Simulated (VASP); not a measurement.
This is a PBE run with plane waves and VASP's PBE PAW potentials (set 64).

Input for VASP

INCAR:
```
ALGO  =  Normal
EDIFF  =  1E-6
ENCUT  =  300
GGA  =  PE
ISIF  =  2
ISMEAR  =  0
LASPH  =  .TRUE.
LCHARG  =  .FALSE.
LMAXMIX  =  4
LREAL  =  .FALSE.
LWAVE  =  .FALSE.
NELM  =  100
PREC  =  Accurate
SIGMA  =  0.272
SYSTEM  =  Mg2Sn
```

**KPOINTS**
```
Automatic mesh
0
Gamma
6 6 6
0 0 0
```

**POSCAR**
```
Mg2Sn
1
    0.0000000000     3.3287770000     3.3287770000
    3.3287770000     0.0000000000     3.3287770000
    3.3287770000     3.3287770000     0.0000000000
Mg Sn
2 1
Direct
  0.2500000000   0.2500000000   0.2500000000
  0.7500000000   0.7500000000   0.7500000000
  0.0000000000   0.0000000000   0.0000000000
```

POTCAR, in this order: Mg Sn_d (PBE.64 set). Program: vasp_std.

Problem. What will the output report for the number of irreducible k-points (NKPTS), largest plane-wave count, number of space-group operations, FFT grid (NGX, NGY, NGZ)?

Solution. 
The number of irreducible k-points (NKPTS) is 16 and the largest plane-wave count is 893. The number of space-group operations is 48 and the FFT grid (NGX, NGY, NGZ) is 28 × 28 × 28.

The structure comes from a computed database's Mg2Sn entry; how it stands against other phases isn't given here. The cell was scaled from that entry's and not relaxed, so it isn't the equilibrium one: the run finds it compressed, under a pressure of about 3 GPa.
